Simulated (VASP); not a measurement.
TaPbO4:

```
Ta Pb O
1.0
     5.09908    0.12060    0.01060
     0.13922    5.99446   -0.08287
    -0.24817   -0.08025    5.30313
Ta Pb O
2 2 8
Direct
  0.98490 0.16663 0.25147
  0.01886 0.82337 0.74749
  0.51940 0.29999 0.74104
  0.50755 0.68951 0.24539
  0.74917 0.38489 0.10753
  0.23932 0.38248 0.38139
  0.80088 0.07728 0.54301
  0.21476 0.07619 0.95886
  0.25982 0.62473 0.87338
  0.74779 0.63902 0.61269
  0.19647 0.89766 0.43746
  0.78496 0.90835 0.03982
```

The cell was built by a generator and needn't be a form met in nature.

| Item | Value |
| --- | --- |
| Program | VASP 6.6.1 |
| Task | relaxation of cell and atoms |
| Functional | PBE |
| Potentials or basis | VASP PAW PBE potentials, release 64 (Ta_pv, Pb_d, O) |
| Cutoff | 520 eV |
| k mesh | 5 × 4 × 4 |
| Occupations | gaussian, width 0.15 eV |
| Spin | no spin polarisation |

At the start: pressure 7.2 GPa; volume 13.50 Å³/atom.

Question: Where does the relaxation end?

Answer: Over 46 steps the energy falls by 70.6 meV/atom and the volume is 14.05 Å³/atom (+4.1 %); space group P2 (No. 3, to 0.05 Å).

The path:
| step | energy change (eV) | largest force (eV/Å) | pressure (GPa) | volume (Å³) |
| --- | --- | --- | --- | --- |
| 1 | 0.0000 | 2.5247 | 7.18 | 161.99 |
| 3 | -0.4844 | 1.1710 | -1.34 | 168.35 |
| 5 | -0.6061 | 0.8983 | 0.43 | 168.30 |
| 7 | -0.6741 | 0.6403 | 0.25 | 168.95 |
| 9 | -0.7049 | 0.4730 | -0.57 | 169.74 |
| 11 | -0.7256 | 0.3904 | 0.31 | 169.02 |
| 13 | -0.7416 | 0.2596 | -0.22 | 169.02 |
| 15 | -0.7524 | 0.3803 | 0.22 | 168.41 |
| 17 | -0.7741 | 0.3554 | 0.40 | 168.16 |
| 19 | -0.7791 | 0.4344 | 0.51 | 168.03 |
| 21 | -0.8018 | 0.3678 | -0.35 | 168.52 |
| 23 | -0.8219 | 0.2572 | 0.20 | 168.10 |
| 25 | -0.8303 | 0.2160 | 0.14 | 168.20 |
| 27 | -0.8343 | 0.2001 | -0.08 | 168.46 |
| 29 | -0.8401 | 0.1728 | 0.02 | 168.43 |
| 31 | -0.8442 | 0.1143 | 0.11 | 168.46 |
| 33 | -0.8456 | 0.0777 | -0.12 | 168.66 |
| 35 | -0.8465 | 0.0691 | 0.04 | 168.54 |
| 37 | -0.8471 | 0.0440 | 0.00 | 168.57 |
| 39 | -0.8471 | 0.0479 | -0.03 | 168.58 |
| 41 | -0.8474 | 0.0365 | -0.01 | 168.59 |
| 43 | -0.8474 | 0.0534 | -0.02 | 168.59 |
| 45 | -0.8474 | 0.0479 | -0.01 | 168.59 |
| 46 | -0.8476 | 0.0284 | 0.01 | 168.58 |

Final structure:
```cif
data_structure
_symmetry_space_group_name_H-M 'P 1'
_symmetry_Int_Tables_number 1
_cell_length_a 5.2013
_cell_length_b 6.0174
_cell_length_c 5.3913
_cell_angle_alpha 90.010
_cell_angle_beta 92.527
_cell_angle_gamma 89.824
_cell_volume 168.58
loop_
_atom_site_label
_atom_site_type_symbol
_atom_site_fract_x
_atom_site_fract_y
_atom_site_fract_z
_atom_site_occupancy
Ta1 Ta 0.00250 0.17637 0.24511 1
Ta2 Ta 0.00098 0.82791 0.74522 1
Pb1 Pb 0.50118 0.28830 0.74560 1
Pb2 Pb 0.50203 0.68249 0.24493 1
O1 O 0.75069 0.38384 0.13096 1
O2 O 0.25360 0.38282 0.35970 1
O3 O 0.83238 0.08453 0.54402 1
O4 O 0.17090 0.08524 0.94527 1
O5 O 0.25367 0.63386 0.89666 1
O6 O 0.75202 0.63293 0.59322 1
O7 O 0.22622 0.89579 0.44070 1
O8 O 0.77771 0.89602 0.04816 1
```

Run time: the PBE cell relaxation behind this (12 atoms in its input) took 19 min of wall time on 4 MPI ranks of Intel Xeon Platinum 8259CL (Skylake/Cascade Lake). Command: `mpirun -np 4 vasp_std > vasp.out`. The host was shared, so the time is rough.
